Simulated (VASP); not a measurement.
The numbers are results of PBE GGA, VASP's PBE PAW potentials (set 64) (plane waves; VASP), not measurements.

VASP ran on this input.

File KPOINTS:
```
Regular mesh
0
gamma
 12 12 6
0 0 0
```

INCAR:
```
SYSTEM = Er
PREC = Accurate; ENCUT = 480; LREAL = .False.
LASPH = .True.
EDIFF = 1E-7; NELM = 100; ALGO = Normal
LMAXMIX = 6
ISMEAR = 1; SIGMA = 0.1
GGA = PE
IBRION = 2; NSW = 40; ISIF = 3
EDIFFG = -0.01; PSTRESS = 300
LWAVE = .False.; LCHARG = .False.
```

**POSCAR**
```
Er
1.0
  1.7914734338  -3.1029225618   0.0000000000
  1.7914734338   3.1029225618   0.0000000000
  0.0000000000   0.0000000000   5.5347515766
Er
2
Cart
  1.7914734338   1.0343095892   1.3836878941
  1.7914734338  -1.0343095892   4.1510636824
```

POTCAR, in this order: Er_3 (PBE.64 set). Program: vasp_std.

The resulting files:

OSZICAR:
```
...
DAV:   3    -0.770800611395E+01    0.23487E-01   -0.49147E-02  2974   0.437E+00    0.350E-01
DAV:   4    -0.770814906402E+01   -0.14295E-03   -0.25698E-03  3123   0.740E-01    0.257E-01
DAV:   5    -0.770827556499E+01   -0.12650E-03   -0.53519E-04  2991   0.508E-01    0.325E-02
DAV:   6    -0.770826117517E+01    0.14390E-04   -0.39040E-05  3234   0.118E-01    0.231E-02
DAV:   7    -0.770825611852E+01    0.50567E-05   -0.57366E-06  3256   0.297E-02    0.264E-03
DAV:   8    -0.770825592694E+01    0.19158E-06   -0.13653E-07  1555   0.928E-03    0.105E-03
DAV:   9    -0.770825592039E+01    0.65488E-08   -0.32093E-08  1213   0.567E-03
   4 F= 0.31058647E+00 E0= 0.31116589E+00  d E =-.221410E+01
       N       E                     dE             d eps       ncg     rms          rms(c)
DAV:   1    -0.759421539802E+01    0.11404E+00   -0.31648E-01  3004   0.113E+01    0.103E+00
DAV:   2    -0.758265033165E+01    0.11565E-01   -0.30142E-02  2703   0.276E+00    0.437E-01
DAV:   3    -0.757717928322E+01    0.54710E-02   -0.11362E-02  2964   0.212E+00    0.167E-01
DAV:   4    -0.757721515502E+01   -0.35872E-04   -0.59897E-04  3120   0.371E-01    0.122E-01
DAV:   5    -0.757725110151E+01   -0.35946E-04   -0.12825E-04  3001   0.253E-01    0.157E-02
DAV:   6    -0.757724745304E+01    0.36485E-05   -0.93337E-06  3224   0.582E-02    0.110E-02
DAV:   7    -0.757724559319E+01    0.18599E-05   -0.13255E-06  3051   0.144E-02    0.139E-03
DAV:   8    -0.757724549529E+01    0.97898E-07   -0.37897E-08  1408   0.440E-03
   5 F= 0.30576576E+00 E0= 0.30655475E+00  d E =-.221892E+01
       N       E                     dE             d eps       ncg     rms          rms(c)
DAV:   1    -0.751639274859E+01    0.60853E-01   -0.70733E-02  3004   0.534E+00    0.489E-01
DAV:   2    -0.751379857359E+01    0.25942E-02   -0.67525E-03  2716   0.131E+00    0.207E-01
DAV:   3    -0.751257229387E+01    0.12263E-02   -0.25253E-03  2974   0.100E+00    0.772E-02
DAV:   4    -0.751258170253E+01   -0.94087E-05   -0.13488E-04  3109   0.176E-01    0.563E-02
DAV:   5    -0.751259195029E+01   -0.10248E-04   -0.29357E-05  3001   0.122E-01    0.755E-03
DAV:   6    -0.751259100026E+01    0.95003E-06   -0.20934E-06  3224   0.277E-02    0.520E-03
DAV:   7    -0.751259024620E+01    0.75406E-06   -0.22554E-07  1839   0.671E-03    0.789E-04
DAV:   8    -0.751259019687E+01    0.49329E-07   -0.31080E-08  1078   0.541E-03
   6 F= 0.30680628E+00 E0= 0.30767452E+00  d E =-.221788E+01
       N       E                     dE             d eps       ncg     rms          rms(c)
DAV:   1    -0.768261996985E+01   -0.17003E+00   -0.11936E+00  3019   0.178E+01    0.135E+00
DAV:   2    -0.766205560978E+01    0.20564E-01   -0.55344E-02  3106   0.348E+00    0.649E-01
DAV:   3    -0.765181114721E+01    0.10244E-01   -0.13721E-02  3274   0.219E+00    0.323E-01
DAV:   4    -0.765150603574E+01    0.30511E-03   -0.17588E-03  3313   0.669E-01    0.208E-01
DAV:   5    -0.765152704384E+01   -0.21008E-04   -0.14963E-04  3224   0.234E-01    0.197E-02
DAV:   6    -0.765152589175E+01    0.11521E-05   -0.60104E-06  3490   0.290E-02    0.899E-03
DAV:   7    -0.765152664373E+01   -0.75198E-06   -0.13728E-06  3154   0.182E-02    0.105E-03
DAV:   8    -0.765152662448E+01    0.19245E-07   -0.47465E-08  1333   0.367E-03
   7 F= 0.29828597E+00 E0= 0.29899108E+00  d E =-.852031E-02
       N       E                     dE             d eps       ncg     rms          rms(c)
DAV:   1    -0.765066869375E+01    0.85795E-03   -0.53427E-05  3014   0.122E-01    0.880E-03
DAV:   2    -0.765066783615E+01    0.85760E-06   -0.24125E-06  3071   0.232E-02    0.435E-03
DAV:   3    -0.765066737843E+01    0.45772E-06   -0.50940E-07  2580   0.142E-02    0.222E-03
DAV:   4    -0.765066738788E+01   -0.94578E-08   -0.96829E-08  1175   0.746E-03
   8 F= 0.29828600E+00 E0= 0.29899131E+00  d E =-.852028E-02
       N       E                     dE             d eps       ncg     rms          rms(c)
DAV:   1    -0.758216790258E+01    0.68499E-01   -0.96912E-01  2994   0.159E+01    0.931E-01
DAV:   2    -0.756668128464E+01    0.15487E-01   -0.40041E-02  3171   0.278E+00    0.608E-01
DAV:   3    -0.755920050724E+01    0.74808E-02   -0.91302E-03  3450   0.169E+00    0.301E-01
DAV:   4    -0.755899189741E+01    0.20861E-03   -0.12525E-03  3314   0.524E-01    0.165E-01
DAV:   5    -0.755900664638E+01   -0.14749E-04   -0.94544E-05  3346   0.193E-01    0.289E-02
DAV:   6    -0.755900463138E+01    0.20150E-05   -0.43348E-06  3493   0.234E-02    0.528E-03
DAV:   7    -0.755900367986E+01    0.95153E-06   -0.27674E-07  2129   0.695E-03    0.876E-04
DAV:   8    -0.755900364346E+01    0.36399E-07   -0.39384E-08  1393   0.685E-03
   9 F= 0.29299708E+00 E0= 0.29361725E+00  d E =-.528892E-02
       N       E                     dE             d eps       ncg     rms          rms(c)
DAV:   1    -0.753906357790E+01    0.19940E-01   -0.46424E-02  2999   0.348E+00    0.215E-01
DAV:   2    -0.753828816135E+01    0.77542E-03   -0.19363E-03  3172   0.615E-01    0.119E-01
DAV:   3    -0.753791014862E+01    0.37801E-03   -0.45423E-04  3455   0.377E-01    0.583E-02
DAV:   4    -0.753789976934E+01    0.10379E-04   -0.65095E-05  3332   0.119E-01    0.352E-02
DAV:   5    -0.753790166427E+01   -0.18949E-05   -0.48326E-06  3359   0.433E-02    0.672E-03
DAV:   6    -0.753790129327E+01    0.37100E-06   -0.12437E-07  1719   0.511E-03    0.125E-03
DAV:   7    -0.753790107583E+01    0.21743E-06   -0.47486E-08  1183   0.876E-03    0.797E-04
DAV:   8    -0.753790105569E+01    0.20143E-07   -0.36611E-08  1128   0.493E-03
  10 F= 0.29286196E+00 E0= 0.29337847E+00  d E =-.542404E-02
       N       E                     dE             d eps       ncg     rms          rms(c)
DAV:   1    -0.754192685048E+01   -0.40258E-02   -0.16409E-03  2999   0.650E-01    0.409E-02
DAV:   2    -0.754189919276E+01    0.27658E-04   -0.68811E-05  3180   0.119E-01    0.221E-02
DAV:   3    -0.754188596536E+01    0.13227E-04   -0.16187E-05  3437   0.716E-02    0.108E-02
DAV:   4    -0.754188547726E+01    0.48810E-06   -0.23371E-06  3317   0.225E-02    0.661E-03
DAV:   5    -0.754188522224E+01    0.25502E-06   -0.84251E-08  1138   0.804E-03    0.135E-03
DAV:   6    -0.754188526846E+01   -0.46222E-07   -0.23744E-08  1098   0.620E-03
  11 F= 0.29285306E+00 E0= 0.29338418E+00  d E =-.543294E-02
       N       E                     dE             d eps       ncg     rms          rms(c)
DAV:   1    -0.756474541192E+01   -0.22860E-01   -0.63633E-02  3014   0.400E+00    0.257E-01
DAV:   2    -0.756369948446E+01    0.10459E-02   -0.24029E-03  3142   0.688E-01    0.139E-01
DAV:   3    -0.756321171927E+01    0.48777E-03   -0.61092E-04  3508   0.413E-01    0.746E-02
DAV:   4    -0.756319876415E+01    0.12955E-04   -0.73415E-05  3322   0.122E-01    0.417E-02
DAV:   5    -0.756319809509E+01    0.66906E-06   -0.49242E-06  3289   0.393E-02    0.514E-03
DAV:   6    -0.756319829924E+01   -0.20415E-06   -0.11647E-07  1584   0.452E-03    0.139E-03
DAV:   7    -0.756319846740E+01   -0.16816E-06   -0.32337E-08  1198   0.667E-03    0.271E-04
DAV:   8    -0.756319847591E+01   -0.85122E-08   -0.21670E-08  1093   0.407E-03
  12 F= 0.29272702E+00 E0= 0.29315959E+00  d E =-.126045E-03
       N       E                     dE             d eps       ncg     rms          rms(c)
DAV:   1    -0.755709541314E+01    0.61031E-02   -0.55977E-03  3014   0.120E+00    0.760E-02
DAV:   2    -0.755700414763E+01    0.91266E-04   -0.20983E-04  3095   0.204E-01    0.411E-02
DAV:   3    -0.755696109512E+01    0.43053E-04   -0.54646E-05  3521   0.124E-01    0.221E-02
DAV:   4    -0.755696037174E+01    0.72339E-06   -0.62820E-06  3316   0.354E-02    0.123E-02
DAV:   5    -0.755696084868E+01   -0.47694E-06   -0.33405E-07  1996   0.118E-02    0.159E-03
DAV:   6    -0.755696077872E+01    0.69960E-07   -0.29478E-08  1113   0.434E-03
  13 F= 0.29269951E+00 E0= 0.29315579E+00  d E =-.153549E-03
```

File OUTCAR:
```
------------------------ aborting loop because EDIFF is reached ----------------------------------------
  FORCE on cell =-STRESS in cart. coord.  units (eV):
  Direction    XX          YY          ZZ          XY          YZ          ZX
  --------------------------------------------------------------------------------------
  Total        7.8589330      7.8589270      7.8523275      0.0000000      0.0000000      0.0000000
  in kB      300.3543847    300.3541587    300.1019364      0.0000000      0.0000000      0.0000000
  external PRESSURE =       0.2701599 kB  Pullay stress =     300.0000000 kB
  volume of cell :       41.92
      direct lattice vectors                 reciprocal lattice vectors
     1.552185145 -2.688462522  0.000000000     0.322126521 -0.185979903  0.000000000
     1.552185145  2.688462522 -0.000000000     0.322126521  0.185979903  0.000000000
    -0.000000000 -0.000000000  5.022994294     0.000000000  0.000000000  0.199084439
 POSITION                                       TOTAL-FORCE (eV/Angst)
 -----------------------------------------------------------------------------------
      1.55219      0.89616      1.25575         0.000000     -0.000000      0.000000
      1.55219     -0.89616      3.76725        -0.000000      0.000000      0.000000
 -----------------------------------------------------------------------------------
    total drift:                               -0.000001      0.000057     -0.000011
  FREE ENERGIE OF THE ION-ELECTRON SYSTEM (eV)
  ---------------------------------------------------
  free  energy   TOTEN  =        -7.5569607787 eV

  energy  without entropy=       -7.5555919525  energy(sigma->0) =       -7.55650450
  enthalpy is  TOTEN    =         0.2926995114 eV   P V=        7.8496602902

 reached required accuracy - stopping structural energy minimisation
```
(Selected blocks of OUTCAR.)

**CONTCAR**
```
Er
   1.00000000000000
     1.5521851448721424   -2.6884625218201408    0.0000000000000000
     1.5521851448721424    2.6884625218201408   -0.0000000000000000
    -0.0000000000000000   -0.0000000000000000    5.0229942944265993
  Er
     2
Direct
     0.3333330000000032    0.6666669999999968    0.2500000000000000
     0.6666669999999968    0.3333330000000032    0.7500000000000000
```

The 4f electrons are frozen in the core of the lanthanide potential, so 4f levels and their magnetism are missing. Energy and stress use the plane-wave basis of the starting cell.

The solid is Er, a metal, held in the hcp structure, which real Er leaves for other close-packed stackings well below 30 GPa. This run relaxes it under an external pressure of 30 GPa. Symmetry was kept, so distortions that lower it aren't found.
